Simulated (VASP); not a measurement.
All values below come from vdW-DF-cx, VASP's PBE PAW potentials (set 64) (plane waves; VASP).

Input for VASP

**POSCAR**
```
ZrN
1
    0.0000000000     2.3271467789     2.3271467789
    2.3271467789     0.0000000000     2.3271467789
    2.3271467789     2.3271467789     0.0000000000
Zr N
1 1
Direct
  0.0000000000   0.0000000000   0.0000000000
  0.5000000000   0.5000000000   0.5000000000
```

**KPOINTS**
```
K-points
0
Gamma
  14 14 14
```

**INCAR**
```
SYSTEM  =  ZrN
PREC  =  Accurate; ENCUT  =  520; LREAL  =  .FALSE.
LASPH  =  .TRUE.
EDIFF  =  1E-7; NELM  =  100; ALGO  =  Normal
LMAXMIX  =  4
ISMEAR  =  1; SIGMA  =  0.1
GGA  =  CX; LUSE_VDW  =  .TRUE.; AGGAC  =  0.0
ISIF  =  2
LWAVE  =  .FALSE.; LCHARG  =  .FALSE.
```

POTCAR, in this order: Zr_sv N (PBE.64 set). Program: vasp_std.

Output of the run:

### OUTCAR
```
 ion  position               nearest neighbor table
   1  0.000  0.000  0.000-   2 2.33   2 2.33   2 2.33   2 2.33   2 2.33   2 2.33
   2  0.500  0.500  0.500-   1 2.33   1 2.33   1 2.33   1 2.33   1 2.33   1 2.33
  LATTYP: Found a face centered cubic cell.
 ALAT       =     4.6542935578
 Subroutine PRICEL returns:
 Original cell was already a primitive cell.
 Subroutine GETGRP returns: Found 48 space group operations
The static configuration has the point symmetry O_h .
The dynamic configuration has the point symmetry O_h .
 Subroutine INISYM returns: Found 48 space group operations
 Subroutine IBZKPT returns following result:
 Found    104 irreducible k-points:

 Following reciprocal coordinates:
            Coordinates               Weight
  0.000000  0.000000  0.000000      1.000000
  0.071429  0.000000  0.000000      8.000000
  0.142857  0.000000  0.000000      8.000000
  0.214286  0.000000  0.000000      8.000000
  0.285714  0.000000  0.000000      8.000000
  0.357143  0.000000  0.000000      8.000000
  0.428571  0.000000  0.000000      8.000000
  0.500000  0.000000  0.000000      4.000000
  0.071429  0.071429  0.000000      6.000000
...
```

OSZICAR:
```
       N       E                     dE             d eps       ncg     rms          rms(c)
DAV:   1     0.129286714993E+03    0.12929E+03   -0.95004E+03  2504   0.140E+03
DAV:   2    -0.134338463382E+02   -0.14272E+03   -0.13599E+03  2924   0.365E+02
DAV:   3    -0.201022308942E+02   -0.66684E+01   -0.65357E+01  3448   0.744E+01
DAV:   4    -0.203559265956E+02   -0.25370E+00   -0.25352E+00  3420   0.132E+01
DAV:   5    -0.203598472948E+02   -0.39207E-02   -0.39200E-02  3396   0.151E+00    0.204E+01
DAV:   6    -0.171321449261E+02    0.32277E+01   -0.17333E+01  3092   0.323E+01    0.863E+00
DAV:   7    -0.170378698047E+02    0.94275E-01   -0.12301E+00  3240   0.864E+00    0.580E+00
DAV:   8    -0.170145922643E+02    0.23278E-01   -0.23868E-01  2936   0.437E+00    0.960E-01
DAV:   9    -0.170085463093E+02    0.60460E-02   -0.57918E-02  3252   0.156E+00    0.448E-01
DAV:  10    -0.170080957288E+02    0.45058E-03   -0.47062E-03  2908   0.745E-01    0.192E-01
DAV:  11    -0.170080775849E+02    0.18144E-04   -0.34365E-04  2876   0.209E-01    0.340E-02
DAV:  12    -0.170080752746E+02    0.23103E-05   -0.79028E-06  3484   0.283E-02    0.627E-03
DAV:  13    -0.170080752783E+02   -0.36689E-08   -0.49299E-07  2904   0.700E-03
   1 F= -.17008075E+02 E0= -.17007697E+02  d E =-.113390E-02
```

OUTCAR:
```
------------------------ aborting loop because EDIFF is reached ----------------------------------------
  FORCE on cell =-STRESS in cart. coord.  units (eV):
  Direction    XX          YY          ZZ          XY          YZ          ZX
  --------------------------------------------------------------------------------------
  Total       -2.1343812     -2.1343812     -2.1343812      0.0000000      0.0000000      0.0000000
  in kB     -135.6691971   -135.6691971   -135.6691971      0.0000000      0.0000000      0.0000000
  external PRESSURE =    -135.6691971 kB  Pullay stress =       0.0000000 kB
  volume of cell :       25.21
      direct lattice vectors                 reciprocal lattice vectors
     0.000000000  2.327146779  2.327146779    -0.214855378  0.214855378  0.214855378
     2.327146779  0.000000000  2.327146779     0.214855378 -0.214855378  0.214855378
     2.327146779  2.327146779  0.000000000     0.214855378  0.214855378 -0.214855378
  FREE ENERGIE OF THE ION-ELECTRON SYSTEM (eV)
  ---------------------------------------------------
  free  energy   TOTEN  =       -17.0080752783 eV

  energy  without entropy=      -17.0069413787  energy(sigma->0) =      -17.00769731
```
(Selected blocks of OUTCAR.)

The compound is ZrN in the rock salt structure. This cell is one point of a volume scan, at 1.06 of the reference volume. The electron count is odd and the run is not spin-polarised, which forces a metal.
